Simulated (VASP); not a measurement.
OSZICAR of a VASP run on MnO2 (rutile):

OSZICAR:
```
       N       E                     dE             d eps       ncg     rms          rms(c)
DAV:   1     0.644688306545E+03    0.64469E+03   -0.29099E+04  2928   0.206E+03
DAV:   2    -0.753904134651E+01   -0.65223E+03   -0.61672E+03  3062   0.588E+02
DAV:   3    -0.913380092010E+02   -0.83799E+02   -0.81675E+02  3696   0.199E+02
DAV:   4    -0.948079788778E+02   -0.34700E+01   -0.30732E+01  3246   0.359E+01
DAV:   5    -0.948718536156E+02   -0.63875E-01   -0.63838E-01  3138   0.561E+00    0.458E+01
DAV:   6    -0.716629920764E+02    0.23209E+02   -0.15635E+02  3628   0.124E+02    0.404E+01
DAV:   7    -0.660436041769E+02    0.56194E+01   -0.72246E+01  3634   0.970E+01    0.188E+01
DAV:   8    -0.650736977801E+02    0.96991E+00   -0.56369E+00  3254   0.276E+01    0.743E+00
DAV:   9    -0.654009694572E+02   -0.32727E+00   -0.19730E+00  3262   0.136E+01    0.426E+00
DAV:  10    -0.654333020677E+02   -0.32333E-01   -0.27289E-01  3134   0.572E+00    0.148E+00
DAV:  11    -0.655060144586E+02   -0.72712E-01   -0.94300E-02  3610   0.298E+00    0.468E-01
DAV:  12    -0.655068479568E+02   -0.83350E-03   -0.81421E-03  2934   0.766E-01    0.196E-01
DAV:  13    -0.655075867897E+02   -0.73883E-03   -0.58094E-04  3220   0.296E-01    0.636E-02
DAV:  14    -0.655075339001E+02    0.52890E-04   -0.23863E-04  3324   0.122E-01    0.524E-02
DAV:  15    -0.655076404687E+02   -0.10657E-03   -0.57253E-05  3212   0.812E-02    0.152E-02
DAV:  16    -0.655076338555E+02    0.66132E-05   -0.87794E-06  2998   0.245E-02    0.665E-03
DAV:  17    -0.655076333043E+02    0.55119E-06   -0.10853E-06  1494   0.978E-03
   1 F= -.65507633E+02 E0= -.65507633E+02  d E =-.655076E+02  mag=     0.0000
       N       E                     dE             d eps       ncg     rms          rms(c)
DAV:   1    -0.655119472727E+02   -0.43134E-02   -0.11023E+00  2880   0.804E+00    0.798E-01
DAV:   2    -0.655103384659E+02    0.16088E-02   -0.53390E-02  3074   0.285E+00    0.715E-01
DAV:   3    -0.655089342951E+02    0.14042E-02   -0.64116E-03  3742   0.113E+00    0.233E-01
DAV:   4    -0.655087813156E+02    0.15298E-03   -0.15573E-03  3064   0.276E-01    0.114E-01
DAV:   5    -0.655087403333E+02    0.40982E-04   -0.23296E-04  3706   0.202E-01    0.523E-02
DAV:   6    -0.655087529455E+02   -0.12612E-04   -0.65493E-05  3118   0.947E-02    0.190E-02
DAV:   7    -0.655087569935E+02   -0.40480E-05   -0.88550E-06  3372   0.247E-02    0.926E-03
DAV:   8    -0.655087592682E+02   -0.22746E-05   -0.83429E-07  1500   0.998E-03    0.501E-03
DAV:   9    -0.655087573092E+02    0.19589E-05   -0.29187E-07  1440   0.497E-03    0.166E-03
DAV:  10    -0.655087578992E+02   -0.59000E-06   -0.87375E-08  1440   0.245E-03
   2 F= -.65508758E+02 E0= -.65508758E+02  d E =-.112459E-02  mag=    -0.0000
       N       E                     dE             d eps       ncg     rms          rms(c)
DAV:   1    -0.655094214078E+02   -0.66410E-03   -0.11167E-01  2880   0.256E+00    0.255E-01
DAV:   2    -0.655092471787E+02    0.17423E-03   -0.55907E-03  3176   0.928E-01    0.235E-01
DAV:   3    -0.655091275995E+02    0.11958E-03   -0.69647E-04  3702   0.372E-01    0.741E-02
DAV:   4    -0.655090987015E+02    0.28898E-04   -0.17496E-04  3128   0.891E-02    0.376E-02
DAV:   5    -0.655090995342E+02   -0.83269E-06   -0.25842E-05  3698   0.687E-02    0.170E-02
DAV:   6    -0.655090916193E+02    0.79149E-05   -0.67181E-06  2676   0.285E-02    0.630E-03
DAV:   7    -0.655090910573E+02    0.56203E-06   -0.80658E-07  1458   0.863E-03
   3 F= -.65509091E+02 E0= -.65509091E+02  d E =-.145775E-02  mag=     0.0000
       N       E                     dE             d eps       ncg     rms          rms(c)
DAV:   1    -0.655128097945E+02   -0.37182E-02   -0.15806E-01  2880   0.391E+00    0.617E-01
DAV:   2    -0.655103678710E+02    0.24419E-02   -0.19349E-02  3044   0.200E+00    0.540E-01
DAV:   3    -0.655095913926E+02    0.77648E-03   -0.39522E-03  3602   0.865E-01    0.195E-01
DAV:   4    -0.655094360101E+02    0.15538E-03   -0.12086E-03  3090   0.253E-01    0.876E-02
DAV:   5    -0.655094109634E+02    0.25047E-04   -0.14291E-04  3716   0.156E-01    0.421E-02
DAV:   6    -0.655093812124E+02    0.29751E-04   -0.66924E-05  3000   0.709E-02    0.182E-02
DAV:   7    -0.655093820289E+02   -0.81649E-06   -0.49750E-06  3292   0.199E-02
   4 F= -.65509382E+02 E0= -.65509382E+02  d E =-.290972E-03  mag=     0.0000
```

### Question
Which electronic solver shows in the log?

### Answer
It is blocked Davidson (ALGO = Normal, or the opening steps of other solvers). The INCAR had ALGO = Normal.

### Question
How was spin treated?

### Answer
Collinear spin (ISPIN = 2): the summary line carries one mag value, 0.00 μB in the cell. That total doesn't mean a non-magnetic state: the run is antiferromagnetic, and the two Mn atoms' moments of about +2.7 and -2.7 μB cancel.

### Question
Can the final energy be trusted as converged?

### Answer
The calculation finished and met its thresholds. It stopped with EDIFF = 1E-6, NELM = 100, NSW = 60 and EDIFFG = -0.02 after 4 ionic steps (r2SCAN meta-GGA, plane waves, VASP's PBE PAW potentials (set 64)).

The compound is MnO2 in the rutile structure. This run relaxes it. Symmetry was kept, so distortions that lower it aren't found. The start is the result of an earlier pass.
